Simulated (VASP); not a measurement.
```
CELL_PARAMETERS angstrom
      4.37933     0.00000     0.00000
      0.00000     3.09665     0.00000
      0.00000     0.00000    24.35645
ATOMIC_POSITIONS crystal
  Si 0.00000 0.00000 0.65892
  Si 0.50000 0.50000 0.59535
  Si 0.00000 0.00000 0.53178
  Si 0.50000 0.50000 0.46821
  Si 0.00000 0.00000 0.40465
  Si 0.50000 0.50000 0.34108
  C  0.25000 0.00000 0.59535
  C  0.75000 0.50000 0.65892
  C  0.25000 0.00000 0.46821
  C  0.75000 0.50000 0.53178
  C  0.25000 0.00000 0.34108
  C  0.75000 0.50000 0.40465
```

Method: PBE GGA, VASP's PBE PAW potentials (set 64) (plane waves; VASP). Numerical set-up: PREC = Normal, EDIFF = 1E-5, 450 eV cut-off, 5×7×1 Γ-centred mesh, Gaussian smearing of 0.050 eV, potentials Si C.

Q: The ions are relaxed. Which structure does the run end with?

A: 
```
CELL_PARAMETERS angstrom
      4.37933     0.00000     0.00000
      0.00000     3.09665     0.00000
      0.00000     0.00000    24.35645
ATOMIC_POSITIONS crystal
  Si 0.95707 0.00000 0.64854
  Si 0.50697 0.50000 0.59759
  Si 0.00543 0.00000 0.53122
  Si 0.50543 0.50000 0.46878
  Si 0.00697 0.00000 0.40241
  Si 0.45707 0.50000 0.35146
  C  0.26293 0.00000 0.59607
  C  0.76264 0.50000 0.65857
  C  0.25497 0.00000 0.46804
  C  0.75497 0.50000 0.53196
  C  0.26264 0.00000 0.34143
  C  0.76293 0.50000 0.40393
```

Q: How much energy does the relaxation gain?

A: The energy (σ→0) changes by -110.1 meV/atom, in 17 ionic steps.

The cell is a thin slab with vacuum, built from SiC (zinc blende): (110) face.
